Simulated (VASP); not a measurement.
Method: PBEsol GGA, VASP's PBE PAW potentials (set 64) (plane waves; VASP).

VASP ran on this input.

INCAR:
```
# general
SYSTEM  = KI
PREC    = Accurate
ENCUT   = 500
LREAL   = F
LASPH   = T

# electronic loop
EDIFF   = 1E-6
NELM    = 100
ALGO    = Normal
LMAXMIX = 4

# smearing
ISMEAR  = 0
SIGMA   = 0.05

# functional
GGA     = PS

# ions
IBRION  = 2
NSW     = 40
ISIF    = 3
EDIFFG  = -0.02
PSTRESS = 50

# output
LWAVE   = F
LCHARG  = F
```

### KPOINTS
```
Automatic mesh
0
Gamma
7 7 7
0 0 0
```

### POSCAR
```
KI
1
    0.0000000000     3.5101212151     3.5101212151
    3.5101212151     0.0000000000     3.5101212151
    3.5101212151     3.5101212151     0.0000000000
K I
1 1
Direct
  0.0000000000   0.0000000000   0.0000000000
  0.5000000000   0.5000000000   0.5000000000
```

POTCAR, in this order: K_sv I (PBE.64 set). Program: vasp_std.

Energy and stress use the plane-wave basis of the starting cell.

Q: Predict the energy per atom (σ→0), volume per atom.

A: 
* **energy per atom (σ→0)**: -2.800 eV/atom
* **volume per atom**: 34.32 Å^3/atom

**OSZICAR**
```
...
DAV:   2    -0.561619402462E+01    0.55420E-01   -0.12795E-01   580   0.374E+00    0.728E-01
DAV:   3    -0.559912195193E+01    0.17072E-01   -0.59502E-02   828   0.208E+00    0.604E-01
DAV:   4    -0.559976311066E+01   -0.64116E-03   -0.14625E-03   636   0.447E-01    0.211E-01
DAV:   5    -0.559981676013E+01   -0.53649E-04   -0.15338E-03   772   0.226E-01    0.662E-02
DAV:   6    -0.559984954632E+01   -0.32786E-04   -0.29752E-05   804   0.370E-02    0.251E-02
DAV:   7    -0.559985180536E+01   -0.22590E-05   -0.36706E-06   592   0.186E-02    0.266E-03
DAV:   8    -0.559985180679E+01   -0.14334E-08   -0.18255E-07   344   0.391E-03
   3 F= -.34578796E+01 E0= -.34578796E+01  d E =-.341194E+00
```

The compound is KI in the rock salt structure. This run relaxes it under an external pressure of 5 GPa, where real KI has the CsCl structure, so the rock salt phase here isn't the stable one. F and E0 in the last OSZICAR line include the pressure–volume term; the energy per atom above doesn't. Symmetry was kept, so distortions that lower it aren't found.
